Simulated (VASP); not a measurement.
```
CELL_PARAMETERS angstrom
      4.04573     0.00000     0.00000
      0.00000     4.04573     0.00000
      0.00000     0.00000     4.04573
ATOMIC_POSITIONS crystal
  Tl 0.00000 0.00000 0.00000
  Br 0.50000 0.50000 0.50000
```

Method: PBE GGA, VASP's PBE PAW potentials (set 64) (plane waves; VASP). Settings: 480 eV cut-off, 6×6×6 Γ-centred mesh, Gaussian smearing of 0.050 eV, potentials Tl_d Br.

Unless said otherwise, spin-orbit coupling is left out, though it shifts the bands of the heavy elements here.

Each row applies one change to this cell, which was relaxed at other settings and keeps the small stress of the first row; at a fixed cut-off the stress holds a Pulay part, so it need not integrate to ΔE exactly. Stress is in GPa, positive when the cell is compressed; gaps are those on the k-mesh, and 0.00 means metallic.

```tsv
change	ΔE (meV/atom)	σxx	σyy	σzz	largest shear component, with its sign (GPa)	gap (eV)
none	0.0	0.08	0.08	0.08	0.00	1.99
biaxial strain of +2.0 % in the xz plane	[?]	[?]	[?]	[?]	[?]	[?]
isotropic strain of -1.5 %	5.6	1.12	1.12	1.12	0.00	1.87
shear strain γ_xy = -2.0 %	0.2	0.10	0.10	0.10	0.11	1.98
shear strain γ_yz = -4.0 %	0.9	0.14	0.13	0.13	0.22	1.97
shear strain γ_xy = -1.5 %	0.1	0.09	0.09	0.09	0.08	1.98
isotropic strain of +2.0 %	5.5	-0.94	-0.94	-0.94	0.00	2.12
```

Task: Complete the blanks.

Result: 
- biaxial strain of +2.0 % in the xz plane, ΔE (meV/atom): 2.8
- biaxial strain of +2.0 % in the xz plane, σxx: -0.79
- biaxial strain of +2.0 % in the xz plane, σyy: -0.32
- biaxial strain of +2.0 % in the xz plane, σzz: -0.79
- biaxial strain of +2.0 % in the xz plane, largest shear component, with its sign (GPa): 0.00
- biaxial strain of +2.0 % in the xz plane, gap (eV): 1.99

Failed runs are left out, and for metals the shear rows, which the mesh's noise covers.

The compound is TlBr in the CsCl type structure.
